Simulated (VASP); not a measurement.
Method: PBEsol GGA, VASP's PBE PAW potentials (set 64) (plane waves; VASP).

VASP ran on this input.

**INCAR**
```
SYSTEM = ZnSiP2
PREC = Accurate
ENCUT = 500
EDIFF = 1E-6
NELM = 100
ALGO = Normal
LREAL = .FALSE.
LASPH = .TRUE.
ISMEAR = 0
SIGMA = 0.05
GGA = PS
LMAXMIX = 4
LWAVE = .FALSE.
LCHARG = .FALSE.
IBRION = 2
ISIF = 3
NSW = 40
EDIFFG = -0.02
PSTRESS = 50
```

File POSCAR:
```
ZnSiP2
1
   -2.6366009245     2.6366009245     5.1406936113
    2.6366009245    -2.6366009245     5.1406936113
    2.6366009245     2.6366009245    -5.1406936113
Zn Si P
2 2 4
Direct
  1.0000000000   0.0000000000   0.0000000000
  0.7500000000   0.2500000000   0.5000000000
  0.5000000000   0.5000000000   0.0000000000
  0.2500000000   0.7500000000   0.5000000000
  0.8750000000   0.8616127988   0.4866127988
  0.1383872012   0.6250000000   0.0133872012
  0.3750000000   0.3883872012   0.5133872012
  0.6116127988   0.1250000000   0.9866127988
```

**KPOINTS**
```
Automatic mesh
0
Gamma
6 6 6
0 0 0
```

POTCAR, in this order: Zn Si P (PBE.64 set). Program: vasp_std.

What VASP printed:

**OUTCAR**
```
 ion  position               nearest neighbor table
   1  0.000  0.000  0.000-   8 2.31   5 2.31   7 2.31   6 2.31
   2  0.750  0.250  0.500-   5 2.31   8 2.31   7 2.31   6 2.31
   3  0.500  0.500  0.000-   5 2.22   6 2.22   7 2.22   8 2.22
   4  0.250  0.750  0.500-   5 2.22   6 2.22   7 2.22   8 2.22
   5  0.875  0.862  0.487-   3 2.22   4 2.22   1 2.31   2 2.31
   6  0.138  0.625  0.013-   3 2.22   4 2.22   1 2.31   2 2.31
   7  0.375  0.388  0.513-   3 2.22   4 2.22   2 2.31   1 2.31
   8  0.612  0.125  0.987-   3 2.22   4 2.22   2 2.31   1 2.31
  LATTYP: Found a body centered tetragonal cell.
 ALAT       =     5.2732018490
 C/A-ratio  =     1.9497427781
 Subroutine PRICEL returns:
 Original cell was already a primitive cell.
 Subroutine GETGRP returns: Found  8 space group operations
The static configuration has the point symmetry S_4 .
 The point group associated with its full space group is D_2d.
The dynamic configuration has the point symmetry S_4 .
 Subroutine INISYM returns: Found  8 space group operations
 Subroutine IBZKPT returns following result:
 Found     30 irreducible k-points:

 Following reciprocal coordinates:
            Coordinates               Weight
  0.000000  0.000000  0.000000      1.000000
...
```

OSZICAR:
```
       N       E                     dE             d eps       ncg     rms          rms(c)
DAV:   1     0.324178271628E+03    0.32418E+03   -0.22650E+04  1860   0.170E+03
DAV:   2    -0.601653813632E+01   -0.33019E+03   -0.32173E+03  1952   0.367E+02
DAV:   3    -0.406333753482E+02   -0.34617E+02   -0.33680E+02  2236   0.118E+02
DAV:   4    -0.416998384472E+02   -0.10665E+01   -0.10623E+01  2245   0.206E+01
DAV:   5    -0.417237610280E+02   -0.23923E-01   -0.23915E-01  2315   0.317E+00    0.129E+01
DAV:   6    -0.402235812649E+02    0.15002E+01   -0.50806E+00  2447   0.660E+01    0.883E+00
DAV:   7    -0.401630828816E+02    0.60498E-01   -0.35475E+00  2070   0.136E+01    0.422E+00
DAV:   8    -0.401412310440E+02    0.21852E-01   -0.98334E-02  2817   0.296E+00    0.159E+00
DAV:   9    -0.401347816275E+02    0.64494E-02   -0.40868E-02  2387   0.345E+00    0.197E-01
DAV:  10    -0.401340510634E+02    0.73056E-03   -0.50520E-03  2898   0.113E+00    0.146E-01
DAV:  11    -0.401341330934E+02   -0.82030E-04   -0.89708E-04  2667   0.222E-01    0.743E-02
DAV:  12    -0.401341620709E+02   -0.28978E-04   -0.80584E-05  2203   0.518E-02    0.299E-02
DAV:  13    -0.401341656765E+02   -0.36056E-05   -0.10831E-04  3027   0.932E-02    0.198E-02
DAV:  14    -0.401341606482E+02    0.50284E-05   -0.20632E-05  2716   0.578E-02    0.136E-02
DAV:  15    -0.401341600444E+02    0.60372E-06   -0.39635E-06  1932   0.164E-02
   1 F= -.35673184E+02 E0= -.35673184E+02  d E =-.356732E+02
```

OUTCAR:
```
------------------------ aborting loop because EDIFF is reached ----------------------------------------
  FORCE on cell =-STRESS in cart. coord.  units (eV):
  Direction    XX          YY          ZZ          XY          YZ          ZX
  --------------------------------------------------------------------------------------
  Total        4.3249441      4.3249441      4.3884119      0.0000000      0.0000000      0.0000000
  in kB       48.4753075     48.4753075     49.1866737      0.0000000      0.0000000      0.0000000
  external PRESSURE =      -1.2875704 kB  Pullay stress =      50.0000000 kB
  volume of cell :      142.95
      direct lattice vectors                 reciprocal lattice vectors
    -2.636600925  2.636600925  5.140693611     0.000000000  0.189638104  0.097263140
     2.636600925 -2.636600925  5.140693611     0.189638104  0.000000000  0.097263140
     2.636600925  2.636600925 -5.140693611     0.189638104  0.189638104  0.000000000
 POSITION                                       TOTAL-FORCE (eV/Angst)
 -----------------------------------------------------------------------------------
      0.00000      0.00000      0.00000         0.000000     -0.000000      0.000000
     -0.00000      2.63660      2.57035         0.000000     -0.000000     -0.000000
      0.00000      0.00000      5.14069         0.000000     -0.000000      0.000000
      2.63660     -0.00000      2.57035         0.000000     -0.000000      0.000000
      1.24771      1.31830      6.42587        -0.003447     -0.000000     -0.000000
      1.31830     -1.24771      3.85552         0.000000      0.003447      0.000000
      1.38889      1.31830      1.28517         0.003447     -0.000000      0.000000
      1.31830      3.88431     -1.28517         0.000000     -0.003447     -0.000000
 -----------------------------------------------------------------------------------
    total drift:                                0.000012      0.000012      0.000007
  FREE ENERGIE OF THE ION-ELECTRON SYSTEM (eV)
  ---------------------------------------------------
  free  energy   TOTEN  =       -40.1341600444 eV

  energy  without entropy=      -40.1341600444  energy(sigma->0) =      -40.13416004
  enthalpy is  TOTEN    =       -35.6731835620 eV   P V=        4.4609764825

 reached required accuracy - stopping structural energy minimisation
```
(Selected blocks of OUTCAR.)

The compound is ZnSiP2 in the chalcopyrite structure. It was relaxed first under an external pressure of 5 GPa.
